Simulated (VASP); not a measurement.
Method: rev-vdW-DF2, VASP's PBE PAW potentials (set 64) (plane waves; VASP).

The input files of a VASP run:

### KPOINTS
```
k-points along high-symmetry lines
15
Line-mode
Reciprocal
  0.000000   0.000000   0.000000 ! GAMMA
  0.500000   0.000000   0.500000 ! X

  0.500000   0.000000   0.500000 ! X
  0.625000   0.250000   0.625000 ! U

  0.375000   0.375000   0.750000 ! K
  0.000000   0.000000   0.000000 ! GAMMA

  0.000000   0.000000   0.000000 ! GAMMA
  0.500000   0.500000   0.500000 ! L

  0.500000   0.500000   0.500000 ! L
  0.500000   0.250000   0.750000 ! W

  0.500000   0.250000   0.750000 ! W
  0.500000   0.000000   0.500000 ! X
```

### INCAR
```
PREC = Accurate
LCHARG = .False.
AGGAC = 0.0
EDIFF = 1E-7   # SCF stop (eV)
LASPH = .True.   # aspherical one-centre terms
PARAM1 = 0.1234568
ISMEAR = 0   # Gaussian
ICHARG = 11
LORBIT = 11
PARAM2 = 0.7114
GGA = MK
ZAB_VDW = -1.8867
SYSTEM = EuS
LUSE_VDW = .True.
NELM = 100
ENCUT = 520   # plane-wave cut-off (eV)
ALGO = Normal   # blocked Davidson
LREAL = .False.
LWAVE = .False.
SIGMA = 0.05
LMAXMIX = 6
```

POSCAR:
```
EuS
2.9122170
  0.0000000000   0.9999998719   0.9999998719
  0.9999998719   0.0000000000   0.9999998719
  0.9999998719   0.9999998719   0.0000000000
Eu S
1 1
direct
  0.0000000000   0.0000000000   0.0000000000
  0.5000000000   0.5000000000   0.5000000000
```

POTCAR, in this order: Eu_2 S (PBE.64 set). Program: vasp_std. Read from the step before: CHGCAR.

The run wrote:

File OSZICAR:
```
       N       E                     dE             d eps       ncg     rms          rms(c)
DAV:   1     0.731736218755E+02    0.73174E+02   -0.59533E+03  2052   0.113E+03
DAV:   2     0.889615781972E+00   -0.72284E+02   -0.68181E+02  2870   0.293E+02
DAV:   3    -0.570824430916E+01   -0.65979E+01   -0.58620E+01  3241   0.657E+01
DAV:   4    -0.585975472343E+01   -0.15151E+00   -0.15110E+00  3202   0.802E+00
DAV:   5    -0.586176462067E+01   -0.20099E-02   -0.20081E-02  3110   0.903E-01
DAV:   6    -0.586181930355E+01   -0.54683E-04   -0.54674E-04  3206   0.129E-01
DAV:   7    -0.586181976602E+01   -0.46247E-06   -0.46240E-06  3051   0.134E-02
DAV:   8    -0.586181977134E+01   -0.53232E-08   -0.52780E-08  2718   0.149E-03
   1 F= -.58618198E+01 E0= -.58618198E+01  d E =-.118191E-10
```

**OUTCAR**
```
 val. band max:        2.0292384622   @ k =   0.0000   0.0000   0.0000

 cond. band min:       3.9038705477   @ k =   0.5000   0.0000   0.5000



 k-point     1 :       0.0000    0.0000    0.0000
  band No.  band energies     occupation
      1     -13.9346      2.00000
      2     -13.9346      2.00000
      3     -13.9346      2.00000
      4      -9.1006      2.00000
      5       2.0292      2.00000
      6       2.0292      2.00000
      7       2.0292      2.00000
      8       6.0251      0.00000
      9       6.0251      0.00000
     10       6.0251      0.00000
     11       6.0494      0.00000

 k-point     2 :       0.0357    0.0000    0.0357
  band No.  band energies     occupation
      1     -13.9435      2.00000
      2     -13.9365      2.00000
      3     -13.9365      2.00000
      4      -9.0809      2.00000
      5       1.9093      2.00000
      6       2.0133      2.00000
      7       2.0133      2.00000
      8       5.9806      0.00000
      9       6.0859      0.00000
     10       6.0859      0.00000
     11       6.1308      0.00000

 k-point     3 :       0.0714    0.0000    0.0714
  band No.  band energies     occupation
      1     -13.9690      2.00000
      2     -13.9419      2.00000
      3     -13.9419      2.00000
      4      -9.0250      2.00000
      5       1.6046      2.00000
      6       1.9693      2.00000
      7       1.9693      2.00000
      8       5.8554      0.00000
      9       6.2636      0.00000
     10       6.2641      0.00000
     11       6.3011      0.00000

 k-point     4 :       0.1071    0.0000    0.1071
  band No.  band energies     occupation
      1     -14.0076      2.00000
      2     -13.9508      2.00000
      3     -13.9508      2.00000
      4      -8.9412      2.00000
      5       1.2188      2.00000
      6       1.9068      2.00000
      7       1.9068      2.00000
      8       5.6694      0.00000
      9       6.4754      0.00000
     10       6.5459      0.00000
...
```

The 4f electrons are frozen in the core of the lanthanide potential, so 4f levels, which can set the real gap, and their magnetism are missing. The density is held fixed in this step, so its total energy and stress have no physical meaning.

The compound is EuS in the rock salt structure. It was relaxed first, which changed the volume by -7 %.
